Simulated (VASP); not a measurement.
# SrBe (Pm-3m) in VASP: notebook

Runs on SrBe. Level: PBE. Tasks: single point.

Program: VASP 6.6.1. These are calculated values, not measurements. Logs are shortened: lines on timing, memory, paths and dates and some standing lists are left out, and cuts for length are marked.

### 1 The cell of the first run

The structure is cubic, space group Pm-3m (No. 221). Conventional cell: a = 3.763 Å, b = 3.763 Å, c = 3.763 Å, α = 90.00°, β = 90.00°, γ = 90.00°. Sr (site symmetry m-3m) has 8 Be at 3.26 Å and 6 Sr at 3.76 Å within 4.3 Å. Be (site symmetry m-3m) has 8 Sr at 3.26 Å and 6 Be at 3.76 Å within 4.3 Å.

### 2 Single point, PBE

Contents of INCAR:

```
SYSTEM = SrBe
PREC     = Accurate       ! precision mode
ENCUT    = 600            ! plane-wave cutoff, eV
EDIFF    = 1E-6           ! SCF threshold, eV
ISMEAR   = -1             ! smearing method
SIGMA    = 0.05           ! smearing width, eV
LREAL    = .False.        ! projectors in reciprocal space
LASPH    = .True.         ! aspherical terms in the spheres
NELM     = 120            ! most SCF steps
ALGO     = Normal         ! electronic algorithm
ISIF     = 2              ! what is computed and relaxed
LWAVE    = .False.        ! write WAVECAR
LCHARG   = .False.        ! write CHGCAR
GGA      = PE             ! functional
NBANDS   = 13             ! bands
GGA_COMPAT= .False.
```

Contents of KPOINTS:

```
Automatic mesh
0
Gamma
  12 12 12
  0 0 0
```

Contents of POSCAR:

```
SrBe
1.0
    3.7631275874      0.0000000000      0.0000000000
    0.0000000000      3.7631275874      0.0000000000
    0.0000000000      0.0000000000      3.7631275874
Sr Be
1 1
Direct
    0.0000000000      0.0000000000      0.0000000000
    0.5000000000      0.5000000000      0.5000000000
```

Potentials or basis: VASP PAW PBE potentials, release 64 (Sr_sv, Be).

On the command line:

```bash
> cat potpaw_PBE.64/Sr_sv/POTCAR potpaw_PBE.64/Be/POTCAR > POTCAR
> mpirun -np 1 vasp_std > vasp.out
```

OUTCAR:

```text
SYSTEM = SrBe
   PREC = Accurate
   ENCUT = 600
   EDIFF = 1E-6
   ISMEAR = -1
   LREAL = .False.
   LASPH = .True.
   NELM = 120
   ISIF = 2
   GGA = PE

 ion  position               nearest neighbor table
   1  0.000  0.000  0.000-   2 3.26   2 3.26   2 3.26   2 3.26   2 3.26   2 3.26   2 3.26   2 3.26

   2  0.500  0.500  0.500-   1 3.26   1 3.26   1 3.26   1 3.26   1 3.26   1 3.26   1 3.26   1 3.26

  LATTYP: Found a simple cubic cell.
 ALAT       =     3.7631275874

  Lattice vectors:

 A1 = (   3.7631275874,   0.0000000000,   0.0000000000)
 A2 = (   0.0000000000,   3.7631275874,   0.0000000000)
 A3 = (   0.0000000000,   0.0000000000,   3.7631275874)

Analysis of symmetry for initial positions (statically):
=====================================================================
 Subroutine PRICEL returns:
 Original cell was already a primitive cell.

 Routine SETGRP: Setting up the symmetry group for a
 simple cubic supercell.

 Subroutine GETGRP returns: Found 48 space group operations
 (whereof 48 operations were pure point group operations)
 out of a pool of 48 trial point group operations.

The static configuration has the point symmetry O_h .

Analysis of symmetry for dynamics (positions and initial velocities):
=====================================================================
 Subroutine PRICEL returns:
 Original cell was already a primitive cell.

 Routine SETGRP: Setting up the symmetry group for a
 simple cubic supercell.

 Subroutine GETGRP returns: Found 48 space group operations
 (whereof 48 operations were pure point group operations)
 out of a pool of 48 trial point group operations.

The dynamic configuration has the point symmetry O_h .

 Subroutine INISYM returns: Found 48 space group operations
 (whereof 48 operations are pure point group operations),
 and found     1 'primitive' translations

----------------------------------------------------------------------------------------

                                     Primitive cell

  volume of cell :      53.2901

  direct lattice vectors                    reciprocal lattice vectors
     3.763127587  0.000000000  0.000000000     0.265736406  0.000000000  0.000000000
     0.000000000  3.763127587  0.000000000     0.000000000  0.265736406  0.000000000
     0.000000000  0.000000000  3.763127587     0.000000000  0.000000000  0.265736406

  length of vectors
     3.763127587  3.763127587  3.763127587     0.265736406  0.265736406  0.265736406

  position of ions in fractional coordinates (direct lattice)
     0.000000000  0.000000000  0.000000000
     0.500000000  0.500000000  0.500000000

  ion indices of the primitive-cell ions
   primitive index   ion index
                 1           1
                 2           2

----------------------------------------------------------------------------------------

 KPOINTS: Automatic mesh

Automatic generation of k-mesh.
 Grid dimensions read from file:
 generate k-points for:   12   12   12

 Generating k-lattice:

  Cartesian coordinates                     Fractional coordinates (reciprocal lattice)
     0.022144700  0.000000000  0.000000000     0.083333333  0.000000000  0.000000000
     0.000000000  0.022144700  0.000000000     0.000000000  0.083333333  0.000000000
     0.000000000  0.000000000  0.022144700     0.000000000  0.000000000  0.083333333

  Length of vectors
     0.022144700  0.022144700  0.022144700

  Shift w.r.t. Gamma in fractional coordinates (k-lattice)
     0.000000000  0.000000000  0.000000000

 Subroutine IBZKPT returns following result:
 ===========================================

 Found     84 irreducible k-points:

 Following reciprocal coordinates:
            Coordinates               Weight
  0.000000  0.000000  0.000000      1.000000
  0.083333  0.000000  0.000000      6.000000
  0.166667  0.000000  0.000000      6.000000
  0.250000  0.000000  0.000000      6.000000
  0.333333  0.000000  0.000000      6.000000
  0.416667  0.000000  0.000000      6.000000
[... 16 lines left out ...]
  0.333333  0.333333  0.000000     12.000000
  0.416667  0.333333  0.000000     24.000000
 [... further k-points ...]
   k-points           NKPTS =     84   k-points in BZ     NKDIM =     84   number of bands    NBANDS=     13
   number of dos      NEDOS =    301   number of ions     NIONS =      2
   total plane-waves  NPLWV =  27000
   dimension x,y,z NGX =    30 NGY =   30 NGZ =   30
   dimension x,y,z NGXF=    60 NGYF=   60 NGZF=   60
   ions per type =               1   1
   NGX,Y,Z   is equivalent  to a cutoff of  13.25, 13.25, 13.25 a.u.
   NGXF,Y,Z  is equivalent  to a cutoff of  26.51, 26.51, 26.51 a.u.
 SYSTEM =  SrBe
   PREC   = accura    normal or accurate (medium, high low for compatibility)
   ISTART =      0    job   : 0-new  1-cont  2-samecut
   ICHARG =      2    charge: 1-file 2-atom 10-const
   ISPIN  =      1    spin polarized calculation?
   LNONCOLLINEAR =      F non collinear calculations
   LSORBIT =      F    spin-orbit coupling
   LASPH  =      T    aspherical Exc in radial PAW
   ENCUT  =  600.0 eV  44.10 Ry    6.64 a.u.   7.52  7.52  7.52*2*pi/ulx,y,z
   NELM   =    120;   NELMIN=  2; NELMDL= -5     # of ELM steps
   EDIFF  = 0.1E-05   stopping-criterion for ELM
   LREAL  =      F    real-space projection
   EDIFFG = 0.1E-04   stopping-criterion for IOM
   NSW    =      0    number of steps for IOM
   IBRION =     -1    ionic relax: 0-MD 1-quasi-New 2-CG
   NFREE  =      0    steps in history (QN), initial steepest desc. (CG)
   ISIF   =      2    stress and relaxation
   ISYM   =      2    0-nonsym 1-usesym 2-fastsym
   POTIM  = 0.5000    time-step for ionic-motion
   TEBEG  =    0.0;   TEEND  =   0.0 temperature during run
   PSTRESS=    0.0 pullay stress
   NELECT =      12.0000    total number of electrons
   NUPDOWN=      -1.0000    fix difference up-down
   EMIN   =  10.00;   EMAX   =-10.00  energy-range for DOS
   EFERMI =   0.00;   METHOD = LEGACY
   ISMEAR =    -1;   SIGMA  =   0.05  broadening in eV -4-tet -1-fermi 0-gaus
   EFERMI_NEDOS =   21; number of points for ismear=-14 and -15
   IALGO  =     38    algorithm
   IMIX   =      4    mixing-type and parameters
     AMIX     =   0.40;   BMIX     =  1.00
     AMIX_MAG =   1.60;   BMIX_MAG =  1.00
  volume/ion in A,a.u.               =      26.65       179.81
  Fermi-wavevector in a.u.,A,eV,Ry     =   0.995985  1.882139 13.496801  0.991987
  Thomas-Fermi vector in A             =   2.128043
   LORBIT       =      0    0 simple, 1 ext, 2 COOP (PROOUT), +10 PAW based schemes
   GGA     = PE    functional components
   LHFCALC =     F    Hartree Fock is set to
   AEXX    =    0.0000 exact exchange contribution
   IVDW    =     0    specifies the selected vdW correction
   LEPSILON=     F    determine dielectric tensor
   LRPA    =     F    only Hartree local field effects (RPA)
 non-spin polarized calculation
  energy-cutoff  :      600.00
  volume of cell :       53.29
 maximum number of plane-waves:      1800
   NGX = 15   NGY = 15   NGZ = 15

 number of electron      12.0000000 magnetization

 Free energy of the ion-electron system (eV)
  ---------------------------------------------------
  ext. energy  EPLUGINS =         0.00000000
  ---------------------------------------------------
  free energy    TOTEN  =        -4.29729557 eV

  energy without entropy =       -4.28787942  energy(sigma->0) =       -4.29258750

 E-fermi :   2.3086     XC(G=0):  -8.5828

 val. band max:        2.2242369649   @ k =   0.3333   0.3333   0.2500
 cond. band min:       2.3114619445   @ k =   0.2500   0.0000   0.0000
 fundamental gap:      0.0872249796
 Fermi energy:         2.3085873035

 k-point     1 :       0.0000    0.0000    0.0000
  band No.  band energies     occupation
      1     -32.9608      2.00000
      2     -14.8431      2.00000
      3     -14.8431      2.00000
      4     -14.8431      2.00000
      5      -2.8182      2.00000
      6       3.6867      0.00000
      7       3.6867      0.00000
      8       5.6869      0.00000
      9       5.6869      0.00000
     10       5.6869      0.00000
     11       8.4251      0.00000
     12       8.4251      0.00000
     13       8.4251      0.00000

 k-point     2 :       0.0833    0.0000    0.0000
  band No.  band energies     occupation
      1     -32.9591      2.00000
      2     -14.8706      2.00000
      3     -14.8406      2.00000
      4     -14.8406      2.00000
      5      -2.7303      2.00000
      6       3.5282      0.00000
      7       3.7341      0.00000
      8       5.5747      0.00000
      9       5.5747      0.00000
     10       5.7544      0.00000
     11       8.4474      0.00000
     12       8.5453      0.00000
     13       8.5453      0.00000

 k-point     3 :       0.1667    0.0000    0.0000
  band No.  band energies     occupation
      1     -32.9544      2.00000
      2     -14.9447      2.00000
      3     -14.8336      2.00000
      4     -14.8336      2.00000
      5      -2.4740      2.00000
      6       3.0399      0.00000
      7       3.8709      0.00000
      8       5.3013      0.00000
      9       5.3013      0.00000
     10       6.0750      0.00000
     11       8.5097      0.00000
     12       8.8620      0.00000
     13       8.8620      0.00000

 k-point     4 :       0.2500    0.0000    0.0000
  band No.  band energies     occupation
      1     -32.9479      2.00000
      2     -15.0436      2.00000
      3     -14.8241      2.00000
      4     -14.8241      2.00000
      5      -2.0689      2.00000
      6       2.3115      0.97126
      7       4.0784      0.00000
      8       4.9810      0.00000
      9       4.9810      0.00000
     10       6.7321      0.00000
     11       8.5982      0.00000
     12       9.3068      0.00000
     13       9.3068      0.00000

 k-point     5 :       0.3333    0.0000    0.0000
  band No.  band energies     occupation
      1     -32.9414      2.00000
      2     -15.1400      2.00000
      3     -14.8146      2.00000
      4     -14.8146      2.00000
      5      -1.5395      2.00000
      6       1.4868      2.00000
      7       4.3179      0.00000
      8       4.7010      0.00000
      9       4.7010      0.00000
     10       7.6687      0.00000
     11       8.6909      0.00000
     12       9.8341      0.00000
     13       9.8341      0.00000
[... 257 lines left out ...]
 k-point    22 :       0.5000    0.2500    0.0000
  band No.  band energies     occupation
      1     -32.9224      2.00000
      2     -15.2026      2.00000
      3     -14.9920      2.00000
      4     -14.7881      2.00000
      5      -0.3292      2.00000
      6       0.9082      2.00000
      7       3.2289      0.00000
      8       4.8151      0.00000
      9       5.0234      0.00000
     10       7.4035      0.00000
     11       8.8803      0.00000
     12       9.0959      0.00000
     13       9.6590      0.00000

 k-point    23 :       0.3333    0.3333    0.0000
  band No.  band energies     occupation
      1     -32.9225      2.00000
      2     -15.1028      2.00000
      3     -15.0909      2.00000
      4     -14.7883      2.00000
      5      -0.7058      2.00000
      6       1.8620      1.99974
      7       2.6264      0.00346
      8       4.9549      0.00000
      9       5.3000      0.00000
     10       6.9513      0.00000
     11       8.5297      0.00000
     12       8.8573      0.00000
     13       9.0583      0.00000

 k-point    24 :       0.4167    0.3333    0.0000
  band No.  band energies     occupation
      1     -32.9178      2.00000
      2     -15.1630      2.00000
      3     -15.0861      2.00000
      4     -14.7819      2.00000
      5      -0.4308      2.00000
      6       1.6200      2.00000
      7       2.7018      0.00077
      8       4.6880      0.00000
      9       5.4295      0.00000
     10       6.9020      0.00000
     11       8.5137      0.00000
     12       8.9230      0.00000
     13       9.2425      0.00000

 [... further k-points ...]

------------------------ aborting loop because EDIFF is reached ----------------------------------------

  FORCE on cell =-STRESS in cart. coord.  units (eV):
  Direction    XX          YY          ZZ          XY          YZ          ZX
  --------------------------------------------------------------------------------------
  -------------------------------------------------------------------------------------
  Total       -0.0692022     -0.0692022     -0.0692022      0.0000000     -0.0000000      0.0000000
  in kB       -2.0805757     -2.0805757     -2.0805757      0.0000000     -0.0000000      0.0000000
  external PRESSURE =      -2.0805757 kB  Pullay stress =       0.0000000 kB

 VOLUME and BASIS-vectors are now :
 -----------------------------------------------------------------------------
  energy-cutoff  :      600.00
  volume of cell :       53.29
      direct lattice vectors                 reciprocal lattice vectors
     3.763127587  0.000000000  0.000000000     0.265736406  0.000000000  0.000000000
     0.000000000  3.763127587  0.000000000     0.000000000  0.265736406  0.000000000
     0.000000000  0.000000000  3.763127587     0.000000000  0.000000000  0.265736406

 POSITION                                       TOTAL-FORCE (eV/Angst)
 -----------------------------------------------------------------------------------
      0.00000      0.00000      0.00000         0.000000      0.000000      0.000000
      1.88156      1.88156      1.88156         0.000000      0.000000      0.000000
 -----------------------------------------------------------------------------------
    total drift:                                0.000000     -0.000000     -0.000000

  FREE ENERGIE OF THE ION-ELECTRON SYSTEM (eV)
  ---------------------------------------------------
  free  energy   TOTEN  =        -4.2972955717 eV

  energy  without entropy=       -4.2878794223  energy(sigma->0) =       -4.29258750
```

It took 31 s on 1 thread of Intel Xeon 8481C, shared host; peak memory 0.22 GiB.

What came out:

- Free energy: -4.2973 eV
- Pressure: -0.2 GPa
- Band gap on the k mesh: zero (bands 6 and 7 overlap by 2.36 eV)

(Continued in part 2 of 2.)

The gap in the log of VASP goes by the Fermi energy; the results here count the filled bands.